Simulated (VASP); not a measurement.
Given:

```
H
1.0
    0.00000     1.14471     1.14471
    1.14471     0.00000     1.14471
    1.14471     1.14471     0.00000
H
1
Direct
  0.00000   0.00000   0.00000
```

Calculation: PBEsol GGA, VASP's PBE PAW potentials (set 64) (plane waves; VASP). Settings: 400 eV cut-off, 17×17×17 Γ-centred mesh, Gaussian smearing of 0.050 eV, potentials H.

Energy and stress use the plane-wave basis of the starting cell.

The ions, cell shape and volume are relaxed. Predict the relaxed structure.

```
H
1.0
    0.00000     1.12754     1.12754
    1.12754     0.00000     1.12754
    1.12754     1.12754     0.00000
H
1
Cartesian
  0.00000   0.00000   0.00000
```
Space group Fm-3m (225), at a tolerance of 0.03 Å.

How do energy and volume change from the first to the last step?

The energy (σ→0) changes by -2.0 meV/atom and the volume by -4.4 %, in 3 ionic steps.

```
step  E(σ→0) (eV)  max force (eV/Å)  pressure (GPa)  volume (Å³)
----  -----------  ----------------  --------------  -----------
1         -2.2184             0.000           -4.98         3.00
2         -2.2194             0.000           -3.54         2.96
3         -2.2204             0.000            0.25         2.87
```

The structure was generated: H was put into the fcc type (Fm-3m), which need not be its known phase. This run relaxes it. Symmetry was kept, so distortions that lower it aren't found.
